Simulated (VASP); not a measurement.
**Ge2Sb2Te5: structure and properties in VASP**

Aim: relax Ge2Sb2Te5, then compute properties on the relaxed cell. The steps: relaxing cell and atoms (r2SCAN + rVV10), density, ELF and potential (r2SCAN + rVV10), bands along the symmetry lines (r2SCAN + rVV10), density of states (r2SCAN + rVV10), optical spectrum (r2SCAN + rVV10) and independent-particle dielectric function (r2SCAN + rVV10). The start is a computed cell from the Materials Project.

Program: VASP 6.6.1. Level of theory: r2SCAN with rVV10; plane waves and PAW (Ge_d, Sb, Te). Results are calculated unless marked as measured.

### Step 1. Set-up

Before any relaxation, the start is as follows. It takes space group P-3m1 (No. 164, trigonal). The conventional cell has a = 4.294 Å, b = 4.294 Å, c = 17.101 Å, α = 90.00°, β = 90.00°, γ = 120.00°. Nearest to Ge lie 6 Te at 3.00 to 3.04 Å. Sb has 6 Te at 3.01 to 3.20 Å nearest. Nearest to Te lie 6 Ge at 3.04 Å. Nearest to Te lie 3 Ge at 3.00 Å and 3 Sb at 3.20 Å. Nearest to Te lie 3 Sb at 3.01 Å. Farther neighbours and most contacts between anions are not listed.

### Step 2. Relaxing cell and atoms (r2SCAN + rVV10)

Properties are meant for the cell that this level of theory prefers, so cell and atoms are relaxed first (ISIF = 3) until forces and stress are small; EDIFFG sets the threshold. r2SCAN adds the kinetic-energy density, costs more than a GGA and is run with LASPH. LUSE_VDW switches on a nonlocal correlation term for dispersion.

INCAR reads:

```
SYSTEM = Ge2Sb2Te5
PREC = Accurate
ENCUT = 410
EDIFF = 1E-06
NELM = 100
ISMEAR = 0
SIGMA = 0.05
LREAL = .FALSE.
ALGO = Normal
METAGGA = R2SCAN
LUSE_VDW = .TRUE.
IVDW_NL = 2
BPARAM = 11.95
CPARAM = 0.0093
LASPH = .TRUE.
NBANDS = 43
LORBIT = 11
LWAVE = .FALSE.
LCHARG = .FALSE.
KPAR = 4
NCORE = 2
IBRION = 2
NSW = 60
ISIF = 3
EDIFFG = -0.01
```

POSCAR reads:

```
Ge2Sb2Te5
1.0
    4.2940644248      0.0000000000      0.0000000000
   -2.1470322124      3.7187688774      0.0000000000
    0.0000000000      0.0000000000     17.1013460000
Ge Sb Te
2 2 5
Direct
    0.3333333300      0.6666666700      0.8971050000
    0.6666666700      0.3333333300      0.1028950000
    0.0000000000      0.0000000000      0.6799320000
    0.0000000000      0.0000000000      0.3200680000
    0.0000000000      0.0000000000      0.0000000000
    0.6666666700      0.3333333300      0.7984580000
    0.3333333300      0.6666666700      0.2015420000
    0.3333333300      0.6666666700      0.5801080000
    0.6666666700      0.3333333300      0.4198920000
```

KPOINTS reads:

```
Automatic mesh
0
Gamma
5 5 2
0 0 0
```

The projector-augmented-wave data sets are Ge_d, Sb and Te (PBE family, release 64).

The run is started by

```bash
$ mpirun -np 8 vasp_std
```

Output:

```text
[banner, memory and clock lines left out]
running    8 mpi-ranks, on    1 nodes
 distrk:  each k-point on    2 cores,    4 groups
 distr:  one band on    2 cores,    1 groups

 POSCAR found type information on POSCAR GeSbTe
 POSCAR found :  3 types and       9 ions
|                                                                             |
|               ----> ADVICE to this user running VASP <----                  |
|                                                                             |
|     You have switched on vdW-DFT.                                           |
|     This routine was written and supplied by Jiri Klimes. We recommend      |
|     that you carefully read and cite the following publications:            |
|       J. Klimes, D.R. Bowler, A. Michelides                                 |
|          J. Phys.: Cond Matt. 22 022201 (2010)                              |
|       J. Klimes, D.R. Bowler, A. Michelides                                 |
|          Phys. Rev. B. 83, 195131 (2011)                                    |
|     and references therein.                                                 |
|                                                                             |

|                                                                             |
|               ----> ADVICE to this user running VASP <----                  |
|                                                                             |
|     You enforced a specific xc type in the INCAR file but a different       |
|     [... a line on the potential file left out ...]
|     I HOPE YOU KNOW WHAT YOU ARE DOING!                                     |
|                                                                             |

 LDA part: xc-table for (None), standard interpolation
 POSCAR, INCAR and KPOINTS ok, starting setup
 FFT: planning ... GRIDC
 FFT: planning ... GRID_SOFT
 FFT: planning ... GRID
 WAVECAR not read
 entering main loop
       N       E                     dE             d eps       ncg     rms          rms(c)
Total rVV10 correction in eV:      1.8645848    93.6915152
Total rVV10 correction in eV:      1.8645848    93.6915152
Total rVV10 correction in eV:      1.8645848    93.6915152
Total rVV10 correction in eV:      1.8645848    93.6915152
DAV:   1     0.372369225891E+03    0.37237E+03   -0.24938E+04  1056   0.186E+03
DAV:   2    -0.127950500190E+03   -0.50032E+03   -0.48185E+03   940   0.545E+02
DAV:   3    -0.209077324789E+03   -0.81127E+02   -0.79148E+02  1017   0.144E+02
DAV:   4    -0.214071648505E+03   -0.49943E+01   -0.49467E+01  1029   0.439E+01
DAV:   5    -0.214231454751E+03   -0.15981E+00   -0.15941E+00  1117   0.793E+00    0.102E+01
Total rVV10 correction in eV:      1.8663589    93.6915169
Total rVV10 correction in eV:      1.8663589    93.6915169
Total rVV10 correction in eV:      1.8663589    93.6915169
Total rVV10 correction in eV:      1.8663589    93.6915169
DAV:   6    -0.204911187335E+03    0.93203E+01   -0.24415E+00  1066   0.999E+00    0.742E+00
Total rVV10 correction in eV:      1.8779722    93.6915169
Total rVV10 correction in eV:      1.8779722    93.6915169
Total rVV10 correction in eV:      1.8779722    93.6915169
Total rVV10 correction in eV:      1.8779722    93.6915169
DAV:   7    -0.205071275081E+03   -0.16009E+00   -0.15846E+00  1111   0.549E+00    0.368E+00
Total rVV10 correction in eV:      1.8880434    93.6915169
Total rVV10 correction in eV:      1.8880434    93.6915169
Total rVV10 correction in eV:      1.8880434    93.6915169
Total rVV10 correction in eV:      1.8880434    93.6915169
DAV:   8    -0.204962060231E+03    0.10921E+00   -0.70164E-01  1068   0.422E+00    0.119E+00
Total rVV10 correction in eV:      1.8854810    93.6915169
Total rVV10 correction in eV:      1.8854810    93.6915169
Total rVV10 correction in eV:      1.8854810    93.6915169
Total rVV10 correction in eV:      1.8854810    93.6915169
DAV:   9    -0.204969436266E+03   -0.73760E-02   -0.10423E-01   973   0.154E+00    0.957E-01
Total rVV10 correction in eV:      1.8852494    93.6915169
Total rVV10 correction in eV:      1.8852494    93.6915169
Total rVV10 correction in eV:      1.8852494    93.6915169
Total rVV10 correction in eV:      1.8852494    93.6915169
DAV:  10    -0.204971412681E+03   -0.19764E-02   -0.10034E-02  1151   0.413E-01    0.116E+00
Total rVV10 correction in eV:      1.8863937    93.6915169
Total rVV10 correction in eV:      1.8863937    93.6915169
Total rVV10 correction in eV:      1.8863937    93.6915169
Total rVV10 correction in eV:      1.8863937    93.6915169
DAV:  11    -0.204971102128E+03    0.31055E-03   -0.98158E-04  1077   0.161E-01    0.107E+00
Total rVV10 correction in eV:      1.8882992    93.6915169
Total rVV10 correction in eV:      1.8882992    93.6915169
Total rVV10 correction in eV:      1.8882992    93.6915169
Total rVV10 correction in eV:      1.8882992    93.6915169
DAV:  12    -0.204969647087E+03    0.14550E-02   -0.97372E-03   942   0.375E-01    0.653E-01
Total rVV10 correction in eV:      1.8885242    93.6915169
Total rVV10 correction in eV:      1.8885242    93.6915169
Total rVV10 correction in eV:      1.8885242    93.6915169
Total rVV10 correction in eV:      1.8885242    93.6915169
DAV:  13    -0.204969704322E+03   -0.57235E-04   -0.12874E-03  1012   0.137E-01    0.622E-01
Total rVV10 correction in eV:      1.8884870    93.6915169
Total rVV10 correction in eV:      1.8884870    93.6915169
Total rVV10 correction in eV:      1.8884870    93.6915169
Total rVV10 correction in eV:      1.8884870    93.6915169
DAV:  14    -0.204969671966E+03    0.32356E-04   -0.50179E-05  1229   0.368E-02    0.575E-01
Total rVV10 correction in eV:      1.8885510    93.6915169
Total rVV10 correction in eV:      1.8885510    93.6915169
Total rVV10 correction in eV:      1.8885510    93.6915169
Total rVV10 correction in eV:      1.8885510    93.6915169
DAV:  15    -0.204969601672E+03    0.70293E-04   -0.43210E-05   919   0.250E-02    0.440E-01
Total rVV10 correction in eV:      1.8893622    93.6915169
Total rVV10 correction in eV:      1.8893622    93.6915169
Total rVV10 correction in eV:      1.8893622    93.6915169
Total rVV10 correction in eV:      1.8893622    93.6915169
DAV:  16    -0.204969535525E+03    0.66147E-04   -0.56686E-04  1014   0.834E-02    0.196E-01
Total rVV10 correction in eV:      1.8894311    93.6915169
Total rVV10 correction in eV:      1.8894311    93.6915169
Total rVV10 correction in eV:      1.8894311    93.6915169
Total rVV10 correction in eV:      1.8894311    93.6915169
DAV:  17    -0.204969540392E+03   -0.48668E-05   -0.11507E-04   980   0.463E-02    0.123E-01
Total rVV10 correction in eV:      1.8894548    93.6915169
[...]
Total rVV10 correction in eV:      1.8726370    93.6915136
Total rVV10 correction in eV:      1.8726370    93.6915136
Total rVV10 correction in eV:      1.8726370    93.6915136
Total rVV10 correction in eV:      1.8726370    93.6915136
DAV:   2    -0.205104962360E+03    0.27810E+00   -0.51967E-01  1078   0.676E+00    0.202E+00
Total rVV10 correction in eV:      1.8580258    93.6915136
Total rVV10 correction in eV:      1.8580258    93.6915136
Total rVV10 correction in eV:      1.8580258    93.6915136
Total rVV10 correction in eV:      1.8580258    93.6915136
DAV:   3    -0.205004411711E+03    0.10055E+00   -0.14551E-01  1065   0.321E+00    0.610E-01
Total rVV10 correction in eV:      1.8535816    93.6915136
Total rVV10 correction in eV:      1.8535816    93.6915136
Total rVV10 correction in eV:      1.8535816    93.6915136
Total rVV10 correction in eV:      1.8535816    93.6915136
DAV:   4    -0.204993898968E+03    0.10513E-01   -0.10724E-02  1011   0.522E-01    0.313E-01
Total rVV10 correction in eV:      1.8519164    93.6915136
Total rVV10 correction in eV:      1.8519164    93.6915136
Total rVV10 correction in eV:      1.8519164    93.6915136
Total rVV10 correction in eV:      1.8519164    93.6915136
DAV:   5    -0.204992448597E+03    0.14504E-02   -0.19205E-03  1110   0.323E-01    0.167E-01
Total rVV10 correction in eV:      1.8510501    93.6915136
Total rVV10 correction in eV:      1.8510501    93.6915136
Total rVV10 correction in eV:      1.8510501    93.6915136
Total rVV10 correction in eV:      1.8510501    93.6915136
DAV:   6    -0.204992277410E+03    0.17119E-03   -0.14258E-03  1086   0.229E-01    0.622E-02
Total rVV10 correction in eV:      1.8507924    93.6915136
Total rVV10 correction in eV:      1.8507924    93.6915136
Total rVV10 correction in eV:      1.8507924    93.6915136
Total rVV10 correction in eV:      1.8507924    93.6915136
DAV:   7    -0.204992267502E+03    0.99078E-05   -0.37223E-04  1112   0.879E-02    0.393E-02
Total rVV10 correction in eV:      1.8507753    93.6915136
Total rVV10 correction in eV:      1.8507753    93.6915136
Total rVV10 correction in eV:      1.8507753    93.6915136
Total rVV10 correction in eV:      1.8507753    93.6915136
DAV:   8    -0.204992256406E+03    0.11096E-04   -0.62861E-05  1114   0.486E-02    0.170E-02
Total rVV10 correction in eV:      1.8507864    93.6915136
Total rVV10 correction in eV:      1.8507864    93.6915136
Total rVV10 correction in eV:      1.8507864    93.6915136
Total rVV10 correction in eV:      1.8507864    93.6915136
DAV:   9    -0.204992253946E+03    0.24599E-05   -0.93400E-06   966   0.170E-02    0.108E-02
Total rVV10 correction in eV:      1.8508013    93.6915136
Total rVV10 correction in eV:      1.8508013    93.6915136
Total rVV10 correction in eV:      1.8508013    93.6915136
Total rVV10 correction in eV:      1.8508013    93.6915136
DAV:  10    -0.204992252154E+03    0.17916E-05   -0.41624E-06   790   0.830E-03    0.315E-03
Total rVV10 correction in eV:      1.8508067    93.6915136
Total rVV10 correction in eV:      1.8508067    93.6915136
Total rVV10 correction in eV:      1.8508067    93.6915136
Total rVV10 correction in eV:      1.8508067    93.6915136
DAV:  11    -0.204992251747E+03    0.40769E-06   -0.30352E-07   490   0.366E-03
Total rVV10 correction in eV:      1.8508123    93.6915136
Total rVV10 correction in eV:      1.8508123    93.6915136
Total rVV10 correction in eV:      1.8508123    93.6915136
Total rVV10 correction in eV:      1.8508123    93.6915136
Total rVV10 correction in eV:      1.8508094    93.6915136
Total rVV10 correction in eV:      1.8508094    93.6915136
Total rVV10 correction in eV:      1.8508094    93.6915136
Total rVV10 correction in eV:      1.8508094    93.6915136
   2 F= -.20499225E+03 E0= -.20499212E+03  d E =-.227222E-01
[... from here on, the cycles between the ionic steps are left out ...]
   3 F= -.20499836E+03 E0= -.20499830E+03  d E =-.288337E-01
   4 F= -.20499835E+03 E0= -.20499829E+03  d E =-.288218E-01
   5 F= -.20500245E+03 E0= -.20500240E+03  d E =-.410354E-02
   6 F= -.20501245E+03 E0= -.20501243E+03  d E =-.141009E-01
   7 F= -.20502201E+03 E0= -.20502200E+03  d E =-.236576E-01
   8 F= -.20502644E+03 E0= -.20502643E+03  d E =-.442708E-02
   9 F= -.20503668E+03 E0= -.20503668E+03  d E =-.146726E-01
  10 F= -.20504408E+03 E0= -.20504408E+03  d E =-.220757E-01
  11 F= -.20504782E+03 E0= -.20504782E+03  d E =-.373782E-02
  12 F= -.20504882E+03 E0= -.20504882E+03  d E =-.473580E-02
  13 F= -.20504889E+03 E0= -.20504889E+03  d E =-.480550E-02
  14 F= -.20504974E+03 E0= -.20504974E+03  d E =-.849268E-03
  15 F= -.20504974E+03 E0= -.20504974E+03  d E =-.852037E-03
  16 F= -.20505024E+03 E0= -.20505024E+03  d E =-.499006E-03
  17 F= -.20505026E+03 E0= -.20505026E+03  d E =-.520994E-03
 curvature:  -1.20 expect dE=-0.115E-03 dE for cont linesearch -0.635E-07
 trial: gam= 0.19134 g(F)=  0.409E-04 g(S)=  0.550E-04 ort =-0.824E-05 (trialstep = 0.164E+01)
 search vector abs. value=  0.140E-03
 bond charge predicted
       N       E                     dE             d eps       ncg     rms          rms(c)
Total rVV10 correction in eV:      1.8856642    93.6915137
Total rVV10 correction in eV:      1.8856642    93.6915137
Total rVV10 correction in eV:      1.8856642    93.6915137
Total rVV10 correction in eV:      1.8856642    93.6915137
DAV:   1    -0.205050631044E+03   -0.36783E-03   -0.26777E-02  1125   0.980E-01    0.124E-01
Total rVV10 correction in eV:      1.8861861    93.6915133
Total rVV10 correction in eV:      1.8861861    93.6915133
Total rVV10 correction in eV:      1.8861861    93.6915133
Total rVV10 correction in eV:      1.8861861    93.6915133
DAV:   2    -0.205050473773E+03    0.15727E-03   -0.91203E-04  1098   0.229E-01    0.654E-02
Total rVV10 correction in eV:      1.8865940    93.6915133
Total rVV10 correction in eV:      1.8865940    93.6915133
Total rVV10 correction in eV:      1.8865940    93.6915133
Total rVV10 correction in eV:      1.8865940    93.6915133
DAV:   3    -0.205050398960E+03    0.74813E-04   -0.27355E-04  1043   0.101E-01    0.293E-02
Total rVV10 correction in eV:      1.8867173    93.6915133
Total rVV10 correction in eV:      1.8867173    93.6915133
Total rVV10 correction in eV:      1.8867173    93.6915133
Total rVV10 correction in eV:      1.8867173    93.6915133
DAV:   4    -0.205050376112E+03    0.22848E-04   -0.78169E-05  1134   0.444E-02    0.155E-02
Total rVV10 correction in eV:      1.8868223    93.6915133
Total rVV10 correction in eV:      1.8868223    93.6915133
Total rVV10 correction in eV:      1.8868223    93.6915133
Total rVV10 correction in eV:      1.8868223    93.6915133
DAV:   5    -0.205050371385E+03    0.47269E-05   -0.18328E-05   933   0.217E-02    0.116E-02
Total rVV10 correction in eV:      1.8868562    93.6915133
Total rVV10 correction in eV:      1.8868562    93.6915133
Total rVV10 correction in eV:      1.8868562    93.6915133
Total rVV10 correction in eV:      1.8868562    93.6915133
DAV:   6    -0.205050369676E+03    0.17086E-05   -0.59167E-06   832   0.136E-02    0.471E-03
Total rVV10 correction in eV:      1.8868621    93.6915133
Total rVV10 correction in eV:      1.8868621    93.6915133
Total rVV10 correction in eV:      1.8868621    93.6915133
Total rVV10 correction in eV:      1.8868621    93.6915133
DAV:   7    -0.205050369801E+03   -0.12519E-06   -0.86816E-07   460   0.769E-03
Total rVV10 correction in eV:      1.8868607    93.6915133
Total rVV10 correction in eV:      1.8868607    93.6915133
Total rVV10 correction in eV:      1.8868607    93.6915133
Total rVV10 correction in eV:      1.8868607    93.6915133
Total rVV10 correction in eV:      1.8868577    93.6915133
Total rVV10 correction in eV:      1.8868577    93.6915133
Total rVV10 correction in eV:      1.8868577    93.6915133
Total rVV10 correction in eV:      1.8868577    93.6915133
  18 F= -.20505037E+03 E0= -.20505037E+03  d E =-.106603E-03
 trial-energy change:   -0.000107  1 .order   -0.000098   -0.000155   -0.000041
 step:   2.0088(harm=  2.2227)  dis= 0.00278  next Energy=  -205.050374 (dE=-0.111E-03)
 reached required accuracy - stopping structural energy minimisation
```

Elapsed: 15 min, on 8 MPI ranks of Intel Xeon 6975P-C (Granite Rapids), shared host; peak memory 3.4 GiB.

Lines that name or quote the potential files are left out of all logs, and their timing lines are given in words.

(Part 1 of 7 ends here.)

[Lines on the potential files, build, host, timing and source positions are cut from VASP's logs without a mark.]

[Logs are printed without paths, hosts, clocks, repeated set-up lines and the standing remarks that a program may print on its own settings, such as how far it seeks lower states.]

[Hosts, paths, dates, database ids (printed as entryN), source tags and the programs' standing remarks are cut or masked in the printed files.]

[A measured line is paired with the nearest computed mode of its activity, which favours agreement.]

[In band tables of VASP the shares of atoms and orbitals are scaled to a sum of 1 inside the atoms' spheres.]
